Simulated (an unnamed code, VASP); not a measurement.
**Cross-check of SnO2 between VASP and the unnamed code**

One calculation is typed for both programs; each brings its own data sets. How far apart do they land? The cell is taken from a series of runs on this material, whose earlier steps may have relaxed, scaled, displaced or heated it; both programs get it as it stands.

Calculated with the unnamed code; plane waves, with VASP 6.6.1 beside it; PBE.

### 1. The structure

The cell holds 3 atoms: 1 Sn and 2 O. Its edges and angles: a = 3.101 Å, b = 3.101 Å, c = 28.700 Å, α = 90.0°, β = 90.0°, γ = 120.0°. Vacuum lies along c.

### 2. VASP: zone-centre phonons, PBE, pair 1

Second derivatives magnify differences that forces hide, and they need a tight electronic threshold.

Lines of VASP's logs that name or quote its potential files are left out.

Contents of INCAR:

```
SYSTEM = SnO2
PREC = Accurate
ENCUT = 600
EDIFF = 1E-08
NELM = 120
ISMEAR = 0
SIGMA = 0.01
LREAL = .FALSE.
ALGO = Normal
GGA = PE
NBANDS = 19
LORBIT = 11
LWAVE = .FALSE.
LCHARG = .FALSE.
ISIF = 2
IBRION = 8
LASPH = .TRUE.
GGA_COMPAT = .FALSE.
EFERMI = MIDGAP
NELMDL = -8
KPAR = 2
```

Contents of POSCAR:

```
SnO2
1.0
    3.1014260212      0.0000000000      0.0000000000
   -1.5507130106      2.6859137224      0.0000000000
    0.0000000000      0.0000000000     28.7000000000
Sn O
1 2
Direct
    0.3333333333      0.6666666667      0.3484320557
    0.6666666666      0.3333333334      0.3912986973
    0.6666666666      0.3333333334      0.3055654140
```

Contents of KPOINTS:

```
Automatic mesh
0
Gamma
12 12 1
0 0 0
```

The projector-augmented-wave data sets are Sn_d and O (PBE family, release 64).

Run with:

```console
mpirun -np 2 vasp_std
```

Numbers of over 12 decimals in the logs are rounded to 6 here.

The log of the run:

```text
[banner, memory and clock lines left out]
running    2 mpi-ranks, on    1 nodes
 distrk:  each k-point on    1 cores,    2 groups
 distr:  one band on    1 cores,    1 groups

 POSCAR found type information on POSCAR SnO
 POSCAR found :  2 types and       3 ions
 LDA part: xc-table for (Slater+PW92), standard interpolation
 POSCAR, INCAR and KPOINTS ok, starting setup
 FFT: planning ... GRIDC
 FFT: planning ... GRID_SOFT
 FFT: planning ... GRID
 WAVECAR not read
 entering main loop
       N       E                     dE             d eps       ncg     rms          rms(c)
DAV:   1     0.253749467047E+03    0.25375E+03   -0.12388E+04   810   0.126E+03
DAV:   2     0.185801535250E+02   -0.23517E+03   -0.22774E+03   993   0.286E+02
DAV:   3    -0.185100603681E+02   -0.37090E+02   -0.36465E+02   873   0.134E+02
DAV:   4    -0.196954209256E+02   -0.11854E+01   -0.11845E+01  1035   0.292E+01
DAV:   5    -0.197108279138E+02   -0.15407E-01   -0.15406E-01   978   0.348E+00
DAV:   6    -0.197114727267E+02   -0.64481E-03   -0.64481E-03  1041   0.647E-01
DAV:   7    -0.197114993955E+02   -0.26669E-04   -0.26669E-04  1056   0.977E-02
DAV:   8    -0.197114995795E+02   -0.18392E-06   -0.18378E-06  1011   0.890E-03    0.102E+01
DAV:   9    -0.167830774498E+02    0.29284E+01   -0.15026E+01  1129   0.664E+01    0.435E+00
DAV:  10    -0.167671680711E+02    0.15909E-01   -0.10470E+00   775   0.791E+00    0.220E+00
DAV:  11    -0.167359735601E+02    0.31195E-01   -0.14370E-01   984   0.306E+00    0.717E-01
DAV:  12    -0.167306853185E+02    0.52882E-02   -0.17944E-02  1157   0.183E+00    0.147E-01
DAV:  13    -0.167315443131E+02   -0.85899E-03   -0.26149E-03   925   0.497E-01    0.511E-02
DAV:  14    -0.167316761328E+02   -0.13182E-03   -0.51608E-04  1190   0.282E-01    0.232E-02
[...]
DAV:  22    -0.167320450251E+02   -0.32128E-06   -0.19544E-08   734   0.146E-03    0.848E-05
DAV:  23    -0.167320452470E+02   -0.22191E-06   -0.39055E-09   788   0.587E-04    0.151E-04
DAV:  24    -0.167320454142E+02   -0.16720E-06   -0.23133E-09   664   0.307E-04    0.483E-05
DAV:  25    -0.167320455758E+02   -0.16164E-06   -0.16175E-09   712   0.276E-04    0.991E-05
DAV:  26    -0.167320456146E+02   -0.38772E-07   -0.51101E-10   738   0.224E-04    0.140E-05
DAV:  27    -0.167320456321E+02   -0.17445E-07    0.80365E-11   717   0.846E-05    0.545E-06
DAV:  28    -0.167320456444E+02   -0.12320E-07    0.42806E-11   647   0.751E-05    0.533E-06
DAV:  29    -0.167320456476E+02   -0.31882E-08    0.11077E-10   657   0.474E-05
   1 F= -.16732046E+02 E0= -.16732046E+02  d E =0.000000E+00
 Linear response reoptimize wavefunctions to high precision
DAV:   1    -0.167320456495E+02   -0.18813E-08    0.12244E-10   656   0.354E-05
DAV:   2    -0.167320456495E+02   -0.29104E-10    0.12643E-10   589   0.167E-05
 Linear response DOF=           4
 Linear response progress:
  Degree of freedom:   1/  4
       N       E                     dE             d eps       ncg     rms          rms(c)
RMM:   1    -0.198544639620E+00   -0.19854E+00    0.17998E+00  3554   0.176E+01
RMM:   2    -0.204433579092E+00   -0.58889E-02   -0.17466E-02  5095   0.109E+00    0.955E-02
RMM:   3    -0.204124777527E+00    0.30880E-03   -0.14250E-03  5175   0.271E-01    0.526E-02
RMM:   4    -0.203700801501E+00    0.42398E-03   -0.14805E-04  5347   0.914E-02    0.270E-02
RMM:   5    -0.203477346934E+00    0.22345E-03   -0.32131E-05  5366   0.409E-02    0.625E-03
RMM:   6    -0.203475900287E+00    0.14466E-05   -0.49007E-06  5880   0.146E-02    0.283E-03
RMM:   7    -0.203486606323E+00   -0.10706E-04   -0.50522E-07  5786   0.539E-03    0.324E-04
RMM:   8    -0.203486972424E+00   -0.36610E-06   -0.26935E-07  6012   0.207E-03    0.299E-04
RMM:   9    -0.203489147870E+00   -0.21754E-05   -0.13228E-07  5902   0.903E-04    0.223E-05
RMM:  10    -0.203489178750E+00   -0.30881E-07   -0.37348E-08  6240   0.382E-04    0.227E-05
RMM:  11    -0.203489253977E+00   -0.75226E-07   -0.96897E-08  6205   0.180E-04    0.142E-05
RMM:  12    -0.203489320814E+00   -0.66837E-07   -0.23539E-07  6036   0.945E-05    0.304E-06
RMM:  13    -0.203489311971E+00    0.88427E-08   -0.48397E-08  5966   0.547E-05    0.264E-06
 first order change of Fermi-energy   0.55479E-05
 force on displaced ion       1 direction 1 : -10.103  -0.000   0.000
 Linear response progress:
  Degree of freedom:   2/  4
       N       E                     dE             d eps       ncg     rms          rms(c)
RMM:   1    -0.248686378822E+00   -0.24869E+00    0.24132E+00   945   0.193E+01
RMM:   2    -0.252211296253E+00   -0.35249E-02   -0.22179E-02  1289   0.124E+00    0.143E-01
RMM:   3    -0.250260278015E+00    0.19510E-02   -0.25216E-03  1367   0.379E-01    0.988E-02
RMM:   4    -0.248546527378E+00    0.17138E-02   -0.15139E-03  1386   0.275E-01    0.502E-02
RMM:   5    -0.248372770023E+00    0.17376E-03   -0.10158E-04  1409   0.737E-02    0.235E-02
RMM:   6    -0.248221159557E+00    0.15161E-03   -0.51887E-05  1387   0.452E-02    0.117E-02
RMM:   7    -0.248259177790E+00   -0.38018E-04   -0.23227E-06  1396   0.157E-02    0.216E-03
RMM:   8    -0.248270926647E+00   -0.11749E-04   -0.29166E-06  1401   0.756E-03    0.167E-03
RMM:   9    -0.248267901493E+00    0.30252E-05   -0.27523E-06  1421   0.593E-03    0.967E-04
RMM:  10    -0.248272715691E+00   -0.48142E-05   -0.10700E-06  1374   0.248E-03    0.285E-04
RMM:  11    -0.248273279850E+00   -0.56416E-06   -0.55119E-07  1431   0.131E-03    0.213E-04
RMM:  12    -0.248271939696E+00    0.13402E-05   -0.45288E-07  1462   0.935E-04    0.140E-04
RMM:  13    -0.248272083858E+00   -0.14416E-06   -0.26718E-07  1502   0.328E-04    0.609E-05
RMM:  14    -0.248272574775E+00   -0.49092E-06    0.21064E-07  1446   0.314E-04    0.401E-05
RMM:  15    -0.248272431184E+00    0.14359E-06   -0.30970E-07  1468   0.145E-04    0.294E-05
RMM:  16    -0.248272466252E+00   -0.35068E-07   -0.12410E-07  1448   0.941E-05    0.167E-05
RMM:  17    -0.248272497674E+00   -0.31422E-07    0.18196E-07  1394   0.942E-05    0.745E-06
RMM:  18    -0.248272472836E+00    0.24838E-07    0.68214E-09  1503   0.220E-05    0.326E-06
RMM:  19    -0.248272471545E+00    0.12906E-08   -0.14725E-08  1368   0.249E-05    0.172E-06
 first order change of Fermi-energy  -0.10553E-02
 force on displaced ion       1 direction 3 :  -0.000   0.000 -24.309
 Linear response progress:
  Degree of freedom:   3/  4
       N       E                     dE             d eps       ncg     rms          rms(c)
RMM:   1    -0.365591865009E+00   -0.36559E+00    0.23700E-01  5958   0.384E+00
RMM:   2    -0.354347586936E+00    0.11244E-01   -0.91114E-03  4721   0.106E+00    0.170E-01
RMM:   3    -0.356075194984E+00   -0.17276E-02   -0.12790E-03  5005   0.287E-01    0.934E-02
RMM:   4    -0.357655883022E+00   -0.15807E-02   -0.40180E-04  4791   0.156E-01    0.155E-02
RMM:   5    -0.357614475049E+00    0.41408E-04   -0.35470E-05  5363   0.436E-02    0.541E-03
RMM:   6    -0.357534671629E+00    0.79803E-04   -0.69623E-06  5557   0.179E-02    0.168E-03
RMM:   7    -0.357546263852E+00   -0.11592E-04   -0.86603E-07  5707   0.637E-03    0.844E-04
RMM:   8    -0.357544416697E+00    0.18472E-05    0.77758E-07  5690   0.256E-03    0.328E-04
RMM:   9    -0.357543961474E+00    0.45522E-06    0.22893E-07  5823   0.108E-03    0.114E-04
RMM:  10    -0.357544809803E+00   -0.84833E-06    0.12024E-07  5777   0.446E-04    0.252E-05
RMM:  11    -0.357544815441E+00   -0.56383E-08    0.24193E-08  6202   0.173E-04    0.843E-06
 first order change of Fermi-energy  -0.89502E-04
 force on displaced ion       2 direction 1 :  -2.453  -0.002  -0.001
 Linear response progress:
  Degree of freedom:   4/  4
       N       E                     dE             d eps       ncg     rms          rms(c)
RMM:   1    -0.411656097253E+00   -0.41166E+00    0.23066E-01  1443   0.409E+00
RMM:   2    -0.400553592794E+00    0.11103E-01   -0.13535E-02  1286   0.858E-01    0.207E-01
RMM:   3    -0.400962194038E+00   -0.40860E-03   -0.23140E-03  1333   0.330E-01    0.844E-02
RMM:   4    -0.401371291913E+00   -0.40910E-03   -0.24627E-04  1336   0.125E-01    0.663E-02
RMM:   5    -0.401682015299E+00   -0.31072E-03   -0.21006E-04  1399   0.990E-02    0.238E-02
RMM:   6    -0.401843115622E+00   -0.16110E-03   -0.29711E-05  1446   0.354E-02    0.800E-03
RMM:   7    -0.401744256626E+00    0.98859E-04   -0.41104E-06  1330   0.153E-02    0.155E-03
RMM:   8    -0.401746296472E+00   -0.20398E-05   -0.41733E-07  1343   0.492E-03    0.113E-03
RMM:   9    -0.401729222602E+00    0.17074E-04   -0.90446E-07  1347   0.439E-03    0.498E-04
RMM:  10    -0.401720088634E+00    0.91340E-05   -0.37990E-07  1407   0.237E-03    0.262E-04
RMM:  11    -0.401713239650E+00    0.68490E-05   -0.22650E-07  1443   0.127E-03    0.168E-04
RMM:  12    -0.401711549043E+00    0.16906E-05    0.64219E-07  1396   0.765E-04    0.646E-05
RMM:  13    -0.401710511409E+00    0.10376E-05   -0.35806E-07  1481   0.433E-04    0.485E-05
RMM:  14    -0.401709738318E+00    0.77309E-06   -0.35105E-07  1392   0.311E-04    0.227E-05
RMM:  15    -0.401709380976E+00    0.35734E-06   -0.24086E-08  1446   0.129E-04    0.136E-05
RMM:  16    -0.401709153183E+00    0.22779E-06    0.11013E-07  1412   0.125E-04    0.813E-06
RMM:  17    -0.401709077235E+00    0.75948E-07   -0.65827E-08  1461   0.701E-05    0.469E-06
RMM:  18    -0.401709015787E+00    0.61448E-07   -0.81979E-08  1403   0.646E-05    0.207E-06
RMM:  19    -0.401708994084E+00    0.21703E-07    0.26687E-08  1472   0.308E-05    0.792E-07
RMM:  20    -0.401708988333E+00    0.57510E-08    0.24249E-08  1463   0.156E-05    0.542E-07
 first order change of Fermi-energy  -0.88826E+00
 force on displaced ion       2 direction 3 :   0.000  -0.000 -17.393
 Linear response finished
```

OUTCAR, selected parts (step 2):

```text
ion  position               nearest neighbor table
   1  0.333  0.667  0.348-   2 2.17   2 2.17   2 2.17   3 2.17   3 2.17   3 2.17
   2  0.667  0.333  0.391-   1 2.17   1 2.17   1 2.17
   3  0.667  0.333  0.306-   1 2.17   1 2.17   1 2.17

  LATTYP: Found a hexagonal cell.
 ALAT       =     3.1014260212
 C/A-ratio  =     9.2538077013

 Subroutine GETGRP returns: Found 12 space group operations
 (whereof  6 operations were pure point group operations)

The static configuration has the point symmetry C_3v.
 The point group associated with its full space group is D_3h.

 Found     19 irreducible k-points:

   k-points           NKPTS =     19   k-points in BZ     NKDIM =     19   number of bands    NBANDS=     19

   dimension x,y,z NGX =    28 NGY =   28 NGZ =  240
   dimension x,y,z NGXF=    56 NGYF=   56 NGZF=  480

   ENCUT  =  600.0 eV  44.10 Ry    6.64 a.u.   6.19  6.19 57.32*2*pi/ulx,y,z

   NELECT =      26.0000    total number of electrons

 k-points in reciprocal lattice and weights: Automatic mesh
   0.00000000  0.00000000  0.00000000       0.007
   0.08333333  0.00000000  0.00000000       0.042
   0.16666667  0.00000000  0.00000000       0.042
   0.25000000  0.00000000  0.00000000       0.042
   0.33333333  0.00000000  0.00000000       0.042
   0.41666667  0.00000000  0.00000000       0.042
   0.50000000  0.00000000  0.00000000       0.021
   0.08333333  0.08333333  0.00000000       0.042
   0.16666667  0.08333333  0.00000000       0.083
[...]
0.33333333  0.25000000  0.00000000       0.083
   0.33333333  0.33333333  0.00000000       0.014

 average (electrostatic) potential at core
       1-112.3974       2 -80.2997       3 -80.2997

  Total        0.1467242      0.1467242      0.0906457      0.0000000      0.0000000      0.0000000
  in kB        0.9832797      0.9832797      0.6074663      0.0000000      0.0000000      0.0000000
  external PRESSURE =       0.8580086 kB  Pullay stress =       0.0000000 kB

  energy-cutoff  :      600.00
  volume of cell :      239.08
      direct lattice vectors                 reciprocal lattice vectors
     3.101426021  0.000000000  0.000000000     0.322432324  0.186156389  0.000000000
    -1.550713011  2.685913722  0.000000000     0.000000000  0.372312778  0.000000000
     0.000000000  0.000000000 28.700000000     0.000000000  0.000000000  0.034843206

 POSITION                                       TOTAL-FORCE (eV/Angst)
 -----------------------------------------------------------------------------------
     -0.00000      1.79061     10.00000        -0.000000      0.000000     -0.000000
      1.55071      0.89530     11.23027         0.000000     -0.000000      0.069085
      1.55071      0.89530      8.76973         0.000000     -0.000000     -0.069085
 -----------------------------------------------------------------------------------
    total drift:                                0.000001     -0.000001     -0.000084

 Eigenvectors and eigenvalues of the dynamical matrix
 ----------------------------------------------------

   1 f  =   18.592076 THz   116.817459 2PiTHz  620.164900 cm-1    76.890613 meV
             X         Y         Z           dx          dy          dz
     -0.000000  1.790609 10.000000     0.000000   -0.000000    0.000000
      1.550713  0.895305 11.230273    -0.000000    0.000000   -0.707107
      1.550713  0.895305  8.769727    -0.000000    0.000000    0.707107

   2 f  =   15.354209 THz    96.473340 2PiTHz  512.161281 cm-1    63.499877 meV
             X         Y         Z           dx          dy          dz
     -0.000000  1.790609 10.000000     0.000000   -0.000000    0.460746
      1.550713  0.895305 11.230273    -0.000000    0.000000   -0.627580
      1.550713  0.895305  8.769727    -0.000000    0.000000   -0.627580

   3 f  =    9.886933 THz    62.121431 2PiTHz  329.792578 cm-1    40.889050 meV
             X         Y         Z           dx          dy          dz
     -0.000000  1.790609 10.000000    -0.000000   -0.461296   -0.000000
      1.550713  0.895305 11.230273     0.000000    0.627378    0.000000
      1.550713  0.895305  8.769727     0.000000    0.627378    0.000000

   4 f  =    9.886933 THz    62.121431 2PiTHz  329.792578 cm-1    40.889050 meV
             X         Y         Z           dx          dy          dz
     -0.000000  1.790609 10.000000    -0.461296    0.000000   -0.000000
      1.550713  0.895305 11.230273     0.627378   -0.000000   -0.000000
      1.550713  0.895305  8.769727     0.627378   -0.000000   -0.000000

   5 f/i=    0.000782 THz     0.004915 2PiTHz    0.026091 cm-1     0.003235 meV
             X         Y         Z           dx          dy          dz
     -0.000000  1.790609 10.000000    -0.000000    0.000000    0.887532
      1.550713  0.895305 11.230273    -0.000000    0.000000    0.325796
      1.550713  0.895305  8.769727    -0.000000    0.000000    0.325796

   6 f/i=    0.005631 THz     0.035378 2PiTHz    0.187817 cm-1     0.023286 meV
             X         Y         Z           dx          dy          dz
     -0.000000  1.790609 10.000000    -0.064593   -0.884892    0.000000
      1.550713  0.895305 11.230273    -0.023747   -0.325320    0.000000
      1.550713  0.895305  8.769727    -0.023747   -0.325320    0.000000

   7 f/i=    0.005631 THz     0.035378 2PiTHz    0.187817 cm-1     0.023286 meV
             X         Y         Z           dx          dy          dz
     -0.000000  1.790609 10.000000    -0.884892    0.064593   -0.000000
      1.550713  0.895305 11.230273    -0.325320    0.023747   -0.000000
      1.550713  0.895305  8.769727    -0.325320    0.023747   -0.000000

   8 f/i=    1.414607 THz     8.888236 2PiTHz   47.186203 cm-1     5.850341 meV
             X         Y         Z           dx          dy          dz
     -0.000000  1.790609 10.000000     0.000000   -0.000000    0.000000
      1.550713  0.895305 11.230273    -0.707107   -0.000049    0.000000
      1.550713  0.895305  8.769727     0.707107    0.000049    0.000000

   9 f/i=    1.414607 THz     8.888236 2PiTHz   47.186203 cm-1     5.850341 meV
             X         Y         Z           dx          dy          dz
     -0.000000  1.790609 10.000000     0.000000   -0.000000    0.000000
      1.550713  0.895305 11.230273    -0.000049    0.707107    0.000000
      1.550713  0.895305  8.769727     0.000049   -0.707107    0.000000

 ELASTIC MODULI CONTR FROM IONIC RELAXATION (kBar)
 Direction    XX          YY          ZZ          XY          YZ          ZX
 --------------------------------------------------------------------------------
 XX         -14.6844      0.9609    -56.0388     -0.0000     -0.0000     -0.0000
 YY           0.9609    -14.6844    -56.0388      0.0000      0.0000      0.0000
 ZZ         -56.0388    -56.0388   -457.6583      0.0000      0.0000     -0.0000
 XY          -0.0000      0.0000      0.0000     -7.8227      0.0000      0.0000
 YZ          -0.0000      0.0000      0.0000      0.0000     -0.0000     -0.0000
 ZX          -0.0000      0.0000     -0.0000      0.0000      0.0000      0.0000
 --------------------------------------------------------------------------------
```

[end of part 1 of 3]

[Lines on the potential files, build, host, timing and source positions are cut from VASP's logs without a mark.]

[Logs are printed without paths, hosts, clocks, repeated set-up lines and the standing remarks that a program may print on its own settings, such as how far it seeks lower states.]

[Hosts, paths, dates, database ids (printed as entryN), source tags and the programs' standing remarks are cut or masked in the printed files.]

[VASP runs that did not converge can be left out without a line of their own.]
